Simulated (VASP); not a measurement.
Level of theory: PBE GGA, VASP's PBE PAW potentials (set 64) (plane waves; VASP).

VASP input:

**KPOINTS**
```
Automatic mesh
0
Gamma
14 14 14
0 0 0
```

**INCAR**
```
SYSTEM=FeCo
PREC=Accurate; ENCUT=400; LREAL=.False.
LASPH=.True.
EDIFF=1E-6; NELM=100; ALGO=Normal
LMAXMIX=4
ISMEAR=0; SIGMA=0.05
GGA=PE
ISPIN=2
ISIF=2
LWAVE=.False.; LCHARG=.False.; LORBIT=11
```

POSCAR:
```
FeCo
5.678060
  0.5000000000   0.0000000000   0.0000000000
  0.0000000000   0.5000000000   0.0000000000
  0.0000000000   0.0000000000   0.5000000000
Fe Co
1 1
Cart
  0.0000000000   0.0000000000   0.0000000000
  0.2500000000   0.2500000000   0.2500000000
```

POTCAR, in this order: Fe Co (PBE.64 set). Program: vasp_std. The INCAR's line for the spin-polarised start is left out here.

The resulting files:

### OUTCAR
```
 ion  position               nearest neighbor table
   1  0.000  0.000  0.000-   2 2.46   2 2.46   2 2.46   2 2.46   2 2.46   2 2.46   2 2.46   2 2.46
  LATTYP: Found a simple cubic cell.
 ALAT       =     2.8390300000
 Subroutine PRICEL returns:
 Original cell was already a primitive cell.
 Subroutine GETGRP returns: Found 48 space group operations
The static configuration has the point symmetry O_h .
The dynamic configuration has the point symmetry O_h .
The overall configuration has the point symmetry O_h .
 Subroutine INISYM returns: Found 48 space group operations
 Subroutine IBZKPT returns following result:
 Found    120 irreducible k-points:

 Following reciprocal coordinates:
            Coordinates               Weight
  0.000000  0.000000  0.000000      1.000000
  0.071429  0.000000  0.000000      6.000000
  0.142857  0.000000  0.000000      6.000000
  0.214286  0.000000  0.000000      6.000000
  0.285714  0.000000  0.000000      6.000000
  0.357143  0.000000  0.000000      6.000000
  0.428571  0.000000  0.000000      6.000000
  0.500000  0.000000  0.000000      3.000000
  0.071429  0.071429  0.000000     12.000000
  0.142857  0.071429  0.000000     24.000000
  0.214286  0.071429  0.000000     24.000000
  0.285714  0.071429  0.000000     24.000000
  0.357143  0.071429  0.000000     24.000000
  0.428571  0.071429  0.000000     24.000000
  0.500000  0.071429  0.000000     12.000000
  0.142857  0.142857  0.000000     12.000000
  0.214286  0.142857  0.000000     24.000000
  0.285714  0.142857  0.000000     24.000000
  0.357143  0.142857  0.000000     24.000000
  0.428571  0.142857  0.000000     24.000000
  0.500000  0.142857  0.000000     12.000000
  0.214286  0.214286  0.000000     12.000000
  0.285714  0.214286  0.000000     24.000000
  0.357143  0.214286  0.000000     24.000000
  0.428571  0.214286  0.000000     24.000000
  0.500000  0.214286  0.000000     12.000000
  0.285714  0.285714  0.000000     12.000000
  0.357143  0.285714  0.000000     24.000000
  0.428571  0.285714  0.000000     24.000000
  0.500000  0.285714  0.000000     12.000000
  0.357143  0.357143  0.000000     12.000000
  0.428571  0.357143  0.000000     24.000000
  0.500000  0.357143  0.000000     12.000000
  0.428571  0.428571  0.000000     12.000000
  0.500000  0.428571  0.000000     12.000000
  0.500000  0.500000  0.000000      3.000000
  0.071429  0.071429  0.071429      8.000000
  0.142857  0.071429  0.071429     24.000000
  0.214286  0.071429  0.071429     24.000000
  0.285714  0.071429  0.071429     24.000000
   k-points           NKPTS =    120   k-points in BZ     NKDIM =    120   number of bands    NBANDS=     14
   number of dos      NEDOS =    301   number of ions     NIONS =      2
   total plane-waves  NPLWV =   8000
   dimension x,y,z NGX =    20 NGY =   20 NGZ =   20
   dimension x,y,z NGXF=    40 NGYF=   40 NGZF=   40
   ions per type =               1   1
   PREC   = accura    normal or accurate (medium, high low for compatibility)
   ISTART =      0    job   : 0-new  1-cont  2-samecut
   ICHARG =      2    charge: 1-file 2-atom 10-const
   ISPIN  =      2    spin polarized calculation?
   LNONCOLLINEAR =      F non collinear calculations
   LSORBIT =      F    spin-orbit coupling
   INIWAV =      1    electr: 0-lowe 1-rand  2-diag
   ENCUT  =  400.0 eV  29.40 Ry    5.42 a.u.   4.63  4.63  4.63*2*pi/ulx,y,z
   NELM   =    100;   NELMIN=  2; NELMDL= -5     # of ELM steps
   EDIFF  = 0.1E-05   stopping-criterion for ELM
   LREAL  =      F    real-space projection
   NLSPLINE    = F    spline interpolate recip. space projectors
   LMAXMIX     =    4 max onsite mixed and CHGCAR
...
```

**OSZICAR**
```
       N       E                     dE             d eps       ncg     rms          rms(c)
DAV:   1     0.717847411829E+02    0.71785E+02   -0.68197E+03  7070   0.128E+03
DAV:   2    -0.153516019658E+02   -0.87136E+02   -0.80447E+02  6756   0.248E+02
DAV:   3    -0.172014860548E+02   -0.18499E+01   -0.18033E+01  7578   0.517E+01
DAV:   4    -0.172231022698E+02   -0.21616E-01   -0.21613E-01  8932   0.443E+00
DAV:   5    -0.172234266852E+02   -0.32442E-03   -0.32441E-03  7790   0.473E-01    0.154E+01
DAV:   6    -0.156194981139E+02    0.16039E+01   -0.14806E+01  6918   0.749E+01    0.832E+00
DAV:   7    -0.154339581339E+02    0.18554E+00   -0.12812E+00  7250   0.224E+01    0.508E+00
DAV:   8    -0.154403288292E+02   -0.63707E-02   -0.13079E-01  9342   0.822E+00    0.297E+00
DAV:   9    -0.154337848833E+02    0.65439E-02   -0.27969E-01  8388   0.141E+01    0.289E+00
DAV:  10    -0.154059515029E+02    0.27833E-01   -0.78077E-02  7872   0.672E+00    0.379E-01
DAV:  11    -0.154062098998E+02   -0.25840E-03   -0.32250E-03  8122   0.647E-01    0.157E-01
DAV:  12    -0.154062815482E+02   -0.71648E-04   -0.20212E-04  9752   0.292E-01    0.548E-02
DAV:  13    -0.154062834182E+02   -0.18700E-05   -0.35651E-05 11172   0.137E-01    0.170E-02
DAV:  14    -0.154062847433E+02   -0.13251E-05   -0.63022E-06  6862   0.501E-02    0.139E-02
DAV:  15    -0.154062847890E+02   -0.45691E-07   -0.23755E-06  3972   0.448E-02
   1 F= -.15406285E+02 E0= -.15405393E+02  d E =-.178455E-02  mag=     4.5292
```

OUTCAR:
```
------------------------ aborting loop because EDIFF is reached ----------------------------------------
  FORCE on cell =-STRESS in cart. coord.  units (eV):
  Direction    XX          YY          ZZ          XY          YZ          ZX
  --------------------------------------------------------------------------------------
  Total        0.0352782      0.0352782      0.0352782     -0.0000000     -0.0000000     -0.0000000
  in kB        2.4700547      2.4700547      2.4700547     -0.0000000     -0.0000000     -0.0000000
  external PRESSURE =       2.4700547 kB  Pullay stress =       0.0000000 kB
  volume of cell :       22.88
      direct lattice vectors                 reciprocal lattice vectors
     2.839030000  0.000000000  0.000000000     0.352232981  0.000000000  0.000000000
     0.000000000  2.839030000  0.000000000     0.000000000  0.352232981  0.000000000
     0.000000000  0.000000000  2.839030000     0.000000000  0.000000000  0.352232981
  FREE ENERGIE OF THE ION-ELECTRON SYSTEM (eV)
  ---------------------------------------------------
  free  energy   TOTEN  =       -15.4062847890 eV

  energy  without entropy=      -15.4045002397  energy(sigma->0) =      -15.40539251

 total charge

# of ion       s       p       d       tot
------------------------------------------
    1        0.475   0.534   6.153   7.162
    2        0.486   0.516   7.240   8.242
--------------------------------------------------
tot          0.961   1.050  13.393  15.404

 magnetization (x)

# of ion       s       p       d       tot
------------------------------------------
    1        0.001  -0.043   2.821   2.779
    2       -0.011  -0.052   1.828   1.765
--------------------------------------------------
tot         -0.010  -0.095   4.649   4.544
```
(Selected blocks of OUTCAR.)

The run has a spin-polarised start.

The structure comes from a computed database's FeCo entry (Pm-3m); how it stands against other phases isn't given here. The cell was not relaxed at this level.
